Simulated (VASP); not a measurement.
# LuSb in VASP: further runs

Runs on LuSb. Level: r2SCAN. Tasks: single point.

Everything below comes from runs of VASP 6.6.1. Logs are shortened: lines on timing, memory, paths and dates and some standing lists are left out, and cuts for length are marked.

## 1. The cell of the first run

Symmetry: I-4m2, No. 119, tetragonal system. Conventional cell: a = 4.811 Å, b = 4.811 Å, c = 6.736 Å, α = 90.00°, β = 90.00°, γ = 90.00°. Lu (site symmetry -4m2) has 4 Sb at 2.94 Å within 3.9 Å. Sb (site symmetry -4m2) has 4 Lu at 2.94 Å within 3.9 Å.

## 2. Single point, r2SCAN (uniaxial z strain -1.0%)

Input file POSCAR:

```
LuSb
1.0
    0.0000000000      3.4020389099      3.3680185208
    3.4020389099      0.0000000000      3.3680185208
    3.4020389099      3.4020389099      0.0000000000
Lu Sb
1 1
Direct
    0.0000000000      0.0000000000      0.0000000000
    0.2500000000      0.2500000000      0.2500000000
```

Input file INCAR.step1:

```
PREC = Accurate ; ENCUT = 550
ISMEAR = 0 ; SIGMA = 0.01
LREAL = F ; LASPH = T
NELM = 120 ; NBANDS = 27
GGA = PE ; ALGO = Normal
EDIFF = 1E-5 ; LWAVE = T
LCHARG = F ; GGA_COMPAT = F
```

Input file INCAR.step2:

```
PREC = Accurate ; ENCUT = 550
EDIFF = 1E-6 ; ISMEAR = 0
SIGMA = 0.01 ; LREAL = F
LASPH = T ; NELM = 120
ALGO = Normal ; ISIF = 2
LWAVE = F ; LCHARG = T
METAGGA = R2SCAN ; LMIXTAU = T
LELF = T ; LVHAR = T
NBANDS = 27 ; ISTART = 1
GGA_COMPAT = F
```

Input file KPOINTS:

```
regular mesh
0
Gamma
  6 6 6
```

Potentials or basis: VASP PAW PBE potentials, release 64 (Lu, Sb_d_GW).

The run is started by

```console
> cat potpaw_PBE.64/Lu/POTCAR potpaw_PBE.64/Sb_d_GW/POTCAR > POTCAR
> cp INCAR.step1 INCAR
> mpirun -np 1 vasp_std > vasp.out
> cp INCAR.step2 INCAR
> mpirun -np 1 vasp_std > vasp.out
```

OUTCAR:

```text
PREC = Accurate
   ENCUT = 550
   EDIFF = 1E-6
   ISMEAR = 0
   LREAL = F
   LASPH = T
   NELM = 120
   ISIF = 2
   METAGGA = R2SCAN
   ISTART = 1

 ion  position               nearest neighbor table
   1  0.000  0.000  0.000-   2 2.94   2 2.94   2 2.94   2 2.94
   2  0.250  0.250  0.250-   1 2.94   1 2.94   1 2.94   1 2.94

  LATTYP: Found a body centered tetragonal cell.
 ALAT       =     4.8112095661
 C/A-ratio  =     1.4000714267

  Lattice vectors:

 A1 = (   0.0000000000,  -3.4020389099,  -3.3680185208)
 A2 = (   0.0000000000,   3.4020389099,  -3.3680185208)
 A3 = (   3.4020389099,   0.0000000000,   3.3680185208)

Analysis of symmetry for initial positions (statically):
=====================================================================
 Subroutine PRICEL returns:
 Original cell was already a primitive cell.

 Routine SETGRP: Setting up the symmetry group for a
 body centered tetragonal supercell.

 Subroutine GETGRP returns: Found  8 space group operations
 (whereof  8 operations were pure point group operations)
 out of a pool of 16 trial point group operations.

The static configuration has the point symmetry D_2d.

Analysis of symmetry for dynamics (positions and initial velocities):
=====================================================================
 Subroutine PRICEL returns:
 Original cell was already a primitive cell.

 Routine SETGRP: Setting up the symmetry group for a
 body centered tetragonal supercell.

 Subroutine GETGRP returns: Found  8 space group operations
 (whereof  8 operations were pure point group operations)
 out of a pool of 16 trial point group operations.

The dynamic configuration has the point symmetry D_2d.

 Subroutine INISYM returns: Found  8 space group operations
 (whereof  8 operations are pure point group operations),
 and found     1 'primitive' translations

----------------------------------------------------------------------------------------

                                     Primitive cell

  volume of cell :      77.9620

  direct lattice vectors                    reciprocal lattice vectors
     0.000000000  3.402038910  3.368018521    -0.146970688  0.146970688  0.148455241
     3.402038910  0.000000000  3.368018521     0.146970688 -0.146970688  0.148455241
     3.402038910  3.402038910  0.000000000     0.146970688  0.146970688 -0.148455241

  length of vectors
     4.787213960  4.787213960  4.811209566     0.255420682  0.255420682  0.255420682

  position of ions in fractional coordinates (direct lattice)
     0.000000000  0.000000000  0.000000000
     0.250000000  0.250000000  0.250000000

  ion indices of the primitive-cell ions
   primitive index   ion index
                 1           1
                 2           2

----------------------------------------------------------------------------------------

 KPOINTS: regular mesh

Automatic generation of k-mesh.
 Grid dimensions read from file:
 generate k-points for:    6    6    6

 Generating k-lattice:

  Cartesian coordinates                     Fractional coordinates (reciprocal lattice)
    -0.024495115  0.024495115  0.024742540     0.166666667  0.000000000  0.000000000
     0.024495115 -0.024495115  0.024742540     0.000000000  0.166666667  0.000000000
     0.024495115  0.024495115 -0.024742540     0.000000000  0.000000000  0.166666667

  Length of vectors
     0.042570114  0.042570114  0.042570114

  Shift w.r.t. Gamma in fractional coordinates (k-lattice)
     0.000000000  0.000000000  0.000000000

 Subroutine IBZKPT returns following result:
 ===========================================

 Found     30 irreducible k-points:

 Following reciprocal coordinates:
            Coordinates               Weight
  0.000000  0.000000  0.000000      1.000000
  0.166667  0.000000  0.000000      8.000000
  0.333333  0.000000  0.000000      8.000000
  0.500000  0.000000  0.000000      4.000000
  0.166667  0.166667  0.000000      2.000000
  0.333333  0.166667  0.000000      8.000000
[... 16 lines left out ...]
  0.333333  0.000000  0.333333      4.000000
  0.500000 -0.000000  0.333333     16.000000
 [... further k-points ...]
   k-points           NKPTS =     30   k-points in BZ     NKDIM =     30   number of bands    NBANDS=     27
   number of dos      NEDOS =    301   number of ions     NIONS =      2
   total plane-waves  NPLWV =  64000
   dimension x,y,z NGX =    40 NGY =   40 NGZ =   40
   dimension x,y,z NGXF=    80 NGYF=   80 NGZF=   80
   ions per type =               1   1
   NGX,Y,Z   is equivalent  to a cutoff of  13.89, 13.89, 13.82 a.u.
   NGXF,Y,Z  is equivalent  to a cutoff of  27.78, 27.78, 27.64 a.u.
 SYSTEM =  unknown system
   PREC   = accura    normal or accurate (medium, high low for compatibility)
   ISTART =      1    job   : 0-new  1-cont  2-samecut
   ICHARG =      0    charge: 1-file 2-atom 10-const
   ISPIN  =      1    spin polarized calculation?
   LNONCOLLINEAR =      F non collinear calculations
   LSORBIT =      F    spin-orbit coupling
   LASPH  =      T    aspherical Exc in radial PAW
   ENCUT  =  550.0 eV  40.42 Ry    6.36 a.u.   9.15  9.15  9.20*2*pi/ulx,y,z
   NELM   =    120;   NELMIN=  2; NELMDL=  0     # of ELM steps
   EDIFF  = 0.1E-05   stopping-criterion for ELM
   LREAL  =      F    real-space projection
   EDIFFG = 0.1E-04   stopping-criterion for IOM
   NSW    =      0    number of steps for IOM
   IBRION =     -1    ionic relax: 0-MD 1-quasi-New 2-CG
   NFREE  =      0    steps in history (QN), initial steepest desc. (CG)
   ISIF   =      2    stress and relaxation
   ISYM   =      2    0-nonsym 1-usesym 2-fastsym
   POTIM  = 0.5000    time-step for ionic-motion
   TEBEG  =    0.0;   TEEND  =   0.0 temperature during run
   PSTRESS=    0.0 pullay stress
   NELECT =      40.0000    total number of electrons
   NUPDOWN=      -1.0000    fix difference up-down
   EMIN   =  10.00;   EMAX   =-10.00  energy-range for DOS
   EFERMI =   0.00;   METHOD = LEGACY
   ISMEAR =     0;   SIGMA  =   0.01  broadening in eV -4-tet -1-fermi 0-gaus
   EFERMI_NEDOS =   21; number of points for ismear=-14 and -15
   IALGO  =     38    algorithm
   IMIX   =      4    mixing-type and parameters
     AMIX     =   0.40;   BMIX     =  1.00
     AMIX_MAG =   1.60;   BMIX_MAG =  1.00
  volume/ion in A,a.u.               =      38.98       263.06
  Fermi-wavevector in a.u.,A,eV,Ry     =   1.310591  2.476658 23.370027  1.717649
  Thomas-Fermi vector in A             =   2.441111
   LORBIT       =      0    0 simple, 1 ext, 2 COOP (PROOUT), +10 PAW based schemes
   METAGGA = R2SCAN    functional components
   LHFCALC =     F    Hartree Fock is set to
   AEXX    =    0.0000 exact exchange contribution
   IVDW    =     0    specifies the selected vdW correction
   LEPSILON=     F    determine dielectric tensor
   LRPA    =     F    only Hartree local field effects (RPA)
 non-spin polarized calculation
 Gauss-broadening in eV      SIGMA  =   0.01
  energy-cutoff  :      550.00
  volume of cell :       77.96
 maximum number of plane-waves:      2301
 NGX is ok and might be reduce to    40
   NGX = 19   NGY = 19   NGZ = 19

 number of electron      40.0000000 magnetization

 Free energy of the ion-electron system (eV)
  ---------------------------------------------------
  ext. energy  EPLUGINS =         0.00000000
  ---------------------------------------------------
  free energy    TOTEN  =       -65.23173451 eV

  energy without entropy =      -65.23173451  energy(sigma->0) =      -65.23173451

 E-fermi :   0.7228     XC(G=0):  -9.2867

 val. band max:        0.5150419415   @ k =   0.5000   0.0000   0.5000
 cond. band min:       2.3251013145   @ k =   0.5000   0.0000   0.5000
 fundamental gap:      1.8100593729
 Fermi energy:         0.7228373021

 k-point     1 :       0.0000    0.0000    0.0000
  band No.  band energies     occupation
      1     -56.9629      2.00000
      2     -27.0973      2.00000
      3     -27.0928      2.00000
      4     -27.0928      2.00000
      5     -26.6966      2.00000
      6     -26.6959      2.00000
[... 19 lines left out ...]
     26       7.7254      0.00000
     27       8.4009      0.00000

 k-point     2 :       0.1667    0.0000    0.0000
  band No.  band energies     occupation
      1     -56.9629      2.00000
      2     -27.0909      2.00000
      3     -27.0878      2.00000
      4     -27.0724      2.00000
      5     -26.6968      2.00000
      6     -26.6961      2.00000
[... 19 lines left out ...]
     26       7.4937      0.00000
     27       8.0853      0.00000

 k-point     3 :       0.3333    0.0000    0.0000
  band No.  band energies     occupation
      1     -56.9628      2.00000
      2     -27.0801      2.00000
      3     -27.0774      2.00000
      4     -27.0194      2.00000
      5     -26.6971      2.00000
      6     -26.6966      2.00000
[... 19 lines left out ...]
     26       6.4183      0.00000
     27       8.6251      0.00000

 k-point     4 :       0.5000    0.0000    0.0000
  band No.  band energies     occupation
      1     -56.9627      2.00000
      2     -27.0745      2.00000
      3     -27.0720      2.00000
      4     -26.9836      2.00000
      5     -26.7089      2.00000
      6     -26.6973      2.00000
[... 19 lines left out ...]
     26       5.9319      0.00000
     27      10.0940      0.00000
[... 516 lines left out ...]
      4     -26.9823      2.00000
      5     -26.7194      2.00000
      6     -26.6978      2.00000
[... 19 lines left out ...]
     26       8.9428      0.00000
     27       9.0241      0.00000

 k-point    23 :       0.3333    0.0000    0.3333
  band No.  band energies     occupation
      1     -56.9627      2.00000
      2     -27.0615      2.00000
      3     -27.0585      2.00000
      4     -27.0226      2.00000
      5     -26.7039      2.00000
      6     -26.6953      2.00000
[... 19 lines left out ...]
     26       7.4648      0.00000
     27       8.7321      0.00000

 k-point    24 :       0.5000   -0.0000    0.3333
  band No.  band energies     occupation
      1     -56.9627      2.00000
      2     -27.0544      2.00000
      3     -27.0526      2.00000
      4     -26.9896      2.00000
      5     -26.7132      2.00000
      6     -26.6957      2.00000
[... 19 lines left out ...]
     26       8.3442      0.00000
     27       8.9985      0.00000

 [... further k-points ...]

------------------------ aborting loop because EDIFF is reached ----------------------------------------

  FORCE on cell =-STRESS in cart. coord.  units (eV):
  Direction    XX          YY          ZZ          XY          YZ          ZX
  --------------------------------------------------------------------------------------
  -------------------------------------------------------------------------------------
  Total        0.2612708      0.2612708      0.2802508      0.0000000      0.0000000      0.0000000
  in kB        5.3693096      5.3693096      5.7593627      0.0000000      0.0000000      0.0000000
  external PRESSURE =       5.4993273 kB  Pullay stress =       0.0000000 kB

 VOLUME and BASIS-vectors are now :
 -----------------------------------------------------------------------------
  energy-cutoff  :      550.00
  volume of cell :       77.96
      direct lattice vectors                 reciprocal lattice vectors
     0.000000000  3.402038910  3.368018521    -0.146970688  0.146970688  0.148455241
     3.402038910  0.000000000  3.368018521     0.146970688 -0.146970688  0.148455241
     3.402038910  3.402038910  0.000000000     0.146970688  0.146970688 -0.148455241

 POSITION                                       TOTAL-FORCE (eV/Angst)
 -----------------------------------------------------------------------------------
      0.00000      0.00000      0.00000        -0.000000     -0.000000     -0.000000
      1.70102      1.70102      1.68401         0.000000      0.000000      0.000000
 -----------------------------------------------------------------------------------
    total drift:                                0.000000      0.000000     -0.000000

  FREE ENERGIE OF THE ION-ELECTRON SYSTEM (eV)
  ---------------------------------------------------
  free  energy   TOTEN  =       -65.2317345072 eV

  energy  without entropy=      -65.2317345072  energy(sigma->0) =      -65.23173451
```

Wall time 2.8 min (1 thread of Intel Xeon 6975P-C (Granite Rapids), shared host); peak memory 0.32 GiB.

What came out:

| Property | Result |
| --- | --- |
| Free energy | -65.2317 eV |
| Pressure | 0.5 GPa |
| Band gap on the k mesh | 1.81 eV |

Caveat: the cell differs from its parent crystal (uniaxial z strain -1.0%); the structure was generated, so it needn't be the stable form of LuSb; the PAW data sets were made with another functional, which shifts forces and pressure a little; spin-orbit coupling is left out, which moves the levels of the heavy elements. A k mesh can miss the band edges.

(Part 1 of 2 ends here.)
